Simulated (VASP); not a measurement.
```xyz
3
Lattice="2.0150 -3.4901 0.0000 2.0150 3.4901 0.0000 0.0000 0.0000 5.2200" Properties=species:S:1:pos:R:3 pbc="T T T"
Te     2.0150     1.1634     1.3259
Te     2.0150    -1.1634     3.8941
Pt     0.0000     0.0000     0.0000
```
Cell charge +0.02.

Computed with PBE GGA, VASP's PBE PAW potentials (set 64) (plane waves; VASP). Numerical set-up: NELECT = 21.98, 400 eV cut-off, 8×8×6 Γ-centred mesh, Gaussian smearing of 0.050 eV, potentials Te Pt.

The cell is charged, with a uniform compensating background.

**Question.** Give the stress tensor in GPa (positive for a compressed cell).

**Answer.** 
```
5.33  0.00  0.00
0.00  5.33  0.00
0.00  0.00  4.00
```
The pressure is its mean diagonal, 4.89 GPa.

The compound is PtTe2 in the 1T layered structure. The cell was not relaxed at this level. The run is one of a series of settings (ISMEAR = 0, NELECT = 21.98, SIGMA = 0.05 against the base run), some of them coarse on purpose.
